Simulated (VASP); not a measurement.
Level of theory: r2SCAN meta-GGA, VASP's PBE PAW potentials (set 64) (plane waves; VASP).

VASP input:

### KPOINTS_OPT
```
k-points along high-symmetry lines
10
Line-mode
Reciprocal
  0.000000   0.000000   0.000000 ! GAMMA
  0.500000  -0.000000   0.500000 ! X

  0.500000  -0.000000   0.500000 ! X
  0.625000   0.250000   0.625000 ! U

  0.375000   0.375000   0.750000 ! K
  0.000000   0.000000   0.000000 ! GAMMA

  0.000000   0.000000   0.000000 ! GAMMA
  0.500000   0.500000   0.500000 ! L

  0.500000   0.500000   0.500000 ! L
  0.500000   0.250000   0.750000 ! W

  0.500000   0.250000   0.750000 ! W
  0.500000  -0.000000   0.500000 ! X
```

### INCAR
```
# general
SYSTEM  = MgSe
PREC    = Accurate
ENCUT   = 520   # plane-wave cut-off (eV)
LREAL   = .False.
LASPH   = .True.   # aspherical one-centre terms

# electronic loop
EDIFF   = 1E-7   # SCF stop (eV)
NELM    = 100   # most electronic steps
ALGO    = Normal   # blocked Davidson
LMAXMIX = 4   # l cut-off of mixed one-centre charges
LMIXTAU = .True.

# smearing
ISMEAR  = -5   # tetrahedra, Bloechl

# functional
METAGGA = R2SCAN

# ions
ISIF    = 2   # forces and stress, cell fixed

# output
LWAVE   = .False.
LCHARG  = .False.
LORBIT  = 11   # lm-projected
NEDOS   = 601   # DOS grid
```

File POSCAR:
```
MgSe
1
    0.0000000000     2.7325550488     2.7325550488
    2.7325550488     0.0000000000     2.7325550488
    2.7325550488     2.7325550488     0.0000000000
Mg Se
1 1
Direct
  0.0000000000   1.0000000000   0.0000000000
  0.5000000000   0.5000000000   0.5000000000
```

KPOINTS:
```
Automatic
0
G
 9 9 9
0 0 0
```

POTCAR, in this order: Mg Se (PBE.64 set). Program: vasp_std.

Output

File OUTCAR:
```
 ion  position               nearest neighbor table
   1  0.000  0.000  0.000-   2 2.73   2 2.73   2 2.73   2 2.73   2 2.73   2 2.73
   2  0.500  0.500  0.500-   1 2.73   1 2.73   1 2.73   1 2.73   1 2.73   1 2.73
  LATTYP: Found a face centered cubic cell.
 ALAT       =     5.4651100976
 Subroutine PRICEL returns:
 Original cell was already a primitive cell.
 Subroutine GETGRP returns: Found 48 space group operations
The static configuration has the point symmetry O_h .
The dynamic configuration has the point symmetry O_h .
 Subroutine INISYM returns: Found 48 space group operations
 Subroutine IBZKPT returns following result:
 Found     35 irreducible k-points:

 Following reciprocal coordinates:
            Coordinates               Weight
  0.000000  0.000000  0.000000      1.000000
  0.111111  0.000000  0.000000      8.000000
  0.222222  0.000000  0.000000      8.000000
  0.333333  0.000000  0.000000      8.000000
  0.444444  0.000000  0.000000      8.000000
  0.111111  0.111111  0.000000      6.000000
  0.222222  0.111111  0.000000     24.000000
  0.333333  0.111111  0.000000     24.000000
  0.444444  0.111111  0.000000     24.000000
 -0.444444  0.111111  0.000000     24.000000
 -0.333333  0.111111  0.000000     24.000000
 -0.222222  0.111111  0.000000     24.000000
 -0.111111  0.111111  0.000000     12.000000
  0.222222  0.222222  0.000000      6.000000
  0.333333  0.222222  0.000000     24.000000
  0.444444  0.222222  0.000000     24.000000
 -0.444444  0.222222  0.000000     24.000000
 -0.333333  0.222222  0.000000     24.000000
 -0.222222  0.222222  0.000000     12.000000
  0.333333  0.333333  0.000000      6.000000
  0.444444  0.333333  0.000000     24.000000
 -0.444444  0.333333  0.000000     24.000000
 -0.333333  0.333333  0.000000     12.000000
  0.444444  0.444444  0.000000      6.000000
...
```

OSZICAR:
```
       N       E                     dE             d eps       ncg     rms          rms(c)
DAV:   1     0.118023107850E+02    0.11802E+02   -0.37312E+03   560   0.826E+02
DAV:   2    -0.214933637829E+02   -0.33296E+02   -0.32503E+02   712   0.106E+02
DAV:   3    -0.227237128959E+02   -0.12303E+01   -0.12303E+01   680   0.278E+01
DAV:   4    -0.227291101188E+02   -0.53972E-02   -0.53972E-02   896   0.200E+00
DAV:   5    -0.227291215776E+02   -0.11459E-04   -0.11459E-04   696   0.682E-02    0.340E+00
DAV:   6    -0.213475535097E+02    0.13816E+01   -0.10105E+00   672   0.692E+00    0.252E+00
DAV:   7    -0.211607261110E+02    0.18683E+00   -0.43429E-01   592   0.368E+00    0.779E-01
DAV:   8    -0.213300549090E+02   -0.16933E+00   -0.24660E-01   672   0.414E+00    0.643E-01
DAV:   9    -0.213184139153E+02    0.11641E-01   -0.52684E-02   568   0.228E+00    0.155E-01
DAV:  10    -0.213160525705E+02    0.23613E-02   -0.24041E-04   896   0.187E-01    0.161E-01
DAV:  11    -0.213782381269E+02   -0.62186E-01   -0.26292E-02   576   0.152E+00    0.123E-01
DAV:  12    -0.213785320943E+02   -0.29397E-03   -0.27708E-03   728   0.730E-01    0.101E-01
DAV:  13    -0.213799951792E+02   -0.14631E-02   -0.74969E-04   560   0.292E-01    0.119E-01
DAV:  14    -0.213800463668E+02   -0.51188E-04   -0.34196E-04   600   0.136E-01    0.110E-01
DAV:  15    -0.213800661388E+02   -0.19772E-04   -0.12116E-05   680   0.359E-02    0.103E-01
DAV:  16    -0.213800747803E+02   -0.86415E-05   -0.65266E-07   728   0.119E-02    0.919E-02
DAV:  17    -0.213801047421E+02   -0.29962E-04   -0.95008E-06   576   0.446E-02    0.605E-02
DAV:  18    -0.213801106565E+02   -0.59144E-05   -0.20955E-06   624   0.209E-02    0.451E-02
DAV:  19    -0.213801188743E+02   -0.82178E-05   -0.55570E-06   576   0.351E-02    0.239E-02
DAV:  20    -0.213801227405E+02   -0.38662E-05   -0.36492E-06   656   0.218E-02    0.790E-03
DAV:  21    -0.213801232359E+02   -0.49546E-06   -0.48339E-07   608   0.892E-03    0.245E-03
DAV:  22    -0.213801235213E+02   -0.28536E-06   -0.67105E-08   544   0.364E-03    0.199E-03
DAV:  23    -0.213801235903E+02   -0.68987E-07   -0.14734E-07   576   0.395E-03
   1 F= -.21380124E+02 E0= -.21380124E+02  d E =0.000000E+00
       N       E                     dE             ncg
       N       E                     dE             ncg
```

**OUTCAR**
```
------------------------ aborting loop because EDIFF is reached ----------------------------------------
  FORCE on cell =-STRESS in cart. coord.  units (eV):
  Direction    XX          YY          ZZ          XY          YZ          ZX
  --------------------------------------------------------------------------------------
  Total       -0.0100574     -0.0100574     -0.0100574      0.0000000     -0.0000000      0.0000000
  in kB       -0.3948730     -0.3948730     -0.3948730      0.0000000     -0.0000000      0.0000000
  external PRESSURE =      -0.3948730 kB  Pullay stress =       0.0000000 kB
  volume of cell :       40.81
      direct lattice vectors                 reciprocal lattice vectors
     0.000000000  2.732555049  2.732555049    -0.182978930  0.182978930  0.182978930
     2.732555049  0.000000000  2.732555049     0.182978930 -0.182978930  0.182978930
     2.732555049  2.732555049  0.000000000     0.182978930  0.182978930 -0.182978930
 POSITION                                       TOTAL-FORCE (eV/Angst)
 -----------------------------------------------------------------------------------
      0.00000      0.00000      0.00000        -0.000000      0.000000      0.000000
      2.73256      2.73256      2.73256         0.000000     -0.000000      0.000000
 -----------------------------------------------------------------------------------
    total drift:                               -0.000000     -0.000000      0.000000
  FREE ENERGIE OF THE ION-ELECTRON SYSTEM (eV)
  ---------------------------------------------------
  free  energy   TOTEN  =       -21.3801235903 eV

  energy  without entropy=      -21.3801235903  energy(sigma->0) =      -21.38012359

 total charge

# of ion       s       p       d       tot
------------------------------------------
    1        0.127   0.115   0.031   0.273
    2        1.427   2.570   0.011   4.008
--------------------------------------------------
tot          1.553   2.685   0.042   4.280
```
(Selected blocks of OUTCAR.)

The compound is MgSe in the rock salt structure. It was relaxed first.
